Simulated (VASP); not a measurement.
Level of theory: PBE GGA, VASP's PBE PAW potentials (set 64) (plane waves; VASP).

Input for VASP

### INCAR
```
SYSTEM = DyBi
PREC = Accurate
ENCUT = 400
EDIFF = 1E-6
NELM = 100
ALGO = Normal
LREAL = .FALSE.
LASPH = .TRUE.
ISMEAR = 1
SIGMA = 0.1
GGA = PE
LMAXMIX = 6
LWAVE = .FALSE.
LCHARG = .FALSE.
ISIF = 2
ISYM = -1
```

**KPOINTS**
```
Automatic mesh
0
Gamma
9 9 9
0 0 0
```

POSCAR:
```
DyBi
3.8973380
  1.0000000000   0.0000000000   0.0000000000
  0.0000000000   1.0000000000   0.0000000000
  0.0000000000   0.0000000000   1.0000000000
Dy Bi
1 1
Cart
  0.0000000000   0.0000000000   0.0000000000
  0.5000000000   0.5000000000   0.5000000000
```

POTCAR, in this order: Dy_3 Bi_d (PBE.64 set). Program: vasp_std.

Output of the run:

OSZICAR:
```
       N       E                     dE             d eps       ncg     rms          rms(c)
DAV:   1     0.150822447235E+03    0.15082E+03   -0.11115E+04 24584   0.133E+03
DAV:   2     0.481168119755E+00   -0.15034E+03   -0.14923E+03 24496   0.369E+02
DAV:   3    -0.951052845501E+01   -0.99917E+01   -0.98592E+01 32904   0.952E+01
DAV:   4    -0.970254139432E+01   -0.19201E+00   -0.19176E+00 27928   0.160E+01
DAV:   5    -0.970802448437E+01   -0.54831E-02   -0.54814E-02 33960   0.251E+00    0.166E+01
DAV:   6    -0.961721185103E+01    0.90813E-01   -0.29725E-01 35176   0.349E+00    0.103E+01
DAV:   7    -0.962002619047E+01   -0.28143E-02   -0.12575E-01 31784   0.358E+00    0.893E-01
DAV:   8    -0.961726636584E+01    0.27598E-02   -0.18743E-02 29664   0.787E-01    0.139E-01
DAV:   9    -0.961717824931E+01    0.88117E-04   -0.15604E-03 29240   0.494E-01    0.947E-02
DAV:  10    -0.961718011483E+01   -0.18655E-05   -0.15400E-04 32024   0.984E-02    0.339E-02
DAV:  11    -0.961718195153E+01   -0.18367E-05   -0.16256E-05 28920   0.448E-02    0.530E-03
DAV:  12    -0.961718206065E+01   -0.10912E-06   -0.16756E-06 20640   0.119E-02
   1 F= -.96171821E+01 E0= -.96181188E+01  d E =0.281035E-02
```

File OUTCAR:
```
------------------------ aborting loop because EDIFF is reached ----------------------------------------
  FORCE on cell =-STRESS in cart. coord.  units (eV):
  Direction    XX          YY          ZZ          XY          YZ          ZX
  --------------------------------------------------------------------------------------
  Total       -0.2376459     -0.2376296     -0.2376383      0.0000041     -0.0000038     -0.0000022
  in kB       -6.4318622     -6.4314199     -6.4316567      0.0001117     -0.0001017     -0.0000594
  external PRESSURE =      -6.4316463 kB  Pullay stress =       0.0000000 kB
  volume of cell :       59.20
      direct lattice vectors                 reciprocal lattice vectors
     3.897338000  0.000000000  0.000000000     0.256585392  0.000000000  0.000000000
     0.000000000  3.897338000  0.000000000     0.000000000  0.256585392  0.000000000
     0.000000000  0.000000000  3.897338000     0.000000000  0.000000000  0.256585392
 POSITION                                       TOTAL-FORCE (eV/Angst)
 -----------------------------------------------------------------------------------
      0.00000      0.00000      0.00000         0.000002      0.000000     -0.000003
      1.94867      1.94867      1.94867        -0.000002     -0.000000      0.000003
 -----------------------------------------------------------------------------------
    total drift:                               -0.000005      0.000002      0.000001
  FREE ENERGIE OF THE ION-ELECTRON SYSTEM (eV)
  ---------------------------------------------------
  free  energy   TOTEN  =        -9.6171820607 eV

  energy  without entropy=       -9.6199924127  energy(sigma->0) =       -9.61811884
```
(Selected blocks of OUTCAR.)

### OUTCAR
```
 val. band max:        6.0847489685   @ k =   0.2222   0.0000  -0.2222

 cond. band min:       6.1813894359   @ k =   0.0000   0.1111   0.2222


 Fermi energy:         6.1308598695

 k-point     1 :       0.0000    0.0000    0.0000
  band No.  band energies     occupation
      1     -17.8370      2.00000
      2     -17.8370      2.00000
      3     -17.8370      2.00000
      4     -16.0997      2.00000
      5     -16.0997      2.00000
      6     -16.0705      2.00000
      7     -16.0705      2.00000
      8     -16.0705      2.00000
      9      -5.6398      2.00000
     10       5.5652      2.00000
     11       5.5652      2.00000
     12       6.5981     -0.00000
     13       6.5981     -0.00000
     14       6.5981     -0.00000
     15       7.5551     -0.00000
     16       9.2390      0.00000

 k-point     2 :       0.1111    0.0000    0.0000
  band No.  band energies     occupation
      1     -17.8565      2.00000
      2     -17.8374      2.00000
      3     -17.8374      2.00000
      4     -16.0994      2.00000
      5     -16.0929      2.00000
      6     -16.0703      2.00000
      7     -16.0695      2.00000
      8     -16.0695      2.00000
      9      -5.5364      2.00000
     10       4.6813      2.00000
     11       5.6177      2.00000
     12       6.4158     -0.00042
     13       6.4158     -0.00042
     14       6.4430     -0.00009
     15       8.8138      0.00000
     16       9.2476      0.00000

 k-point     3 :       0.2222    0.0000    0.0000
  band No.  band energies     occupation
      1     -17.9053      2.00000
      2     -17.8386      2.00000
      3     -17.8386      2.00000
      4     -16.0986      2.00000
      5     -16.0758      2.00000
      6     -16.0698      2.00000
      7     -16.0667      2.00000
      8     -16.0667      2.00000
      9      -5.2512      2.00000
     10       3.1355      2.00000
     11       5.7601      2.00000
     12       6.0386      2.03014
     13       6.0386      2.03014
...
```

The 4f electrons are frozen in the core of the lanthanide potential, so 4f levels and their magnetism are missing. The run gives a metal: the number of filled bands changes from k-point to k-point, so the "val. band max" and "cond. band min" are only the mesh levels nearest the Fermi energy, not the edges of a gap. Unless said otherwise, spin-orbit coupling is left out, though it shifts the bands of the heavy elements here.

The structure was generated: DyBi was put into the CsCl type (Pm-3m), which need not be its known phase. The cell was not relaxed at this level. The run is one of a series of settings (ISYM = -1 against the base run), some of them coarse on purpose.
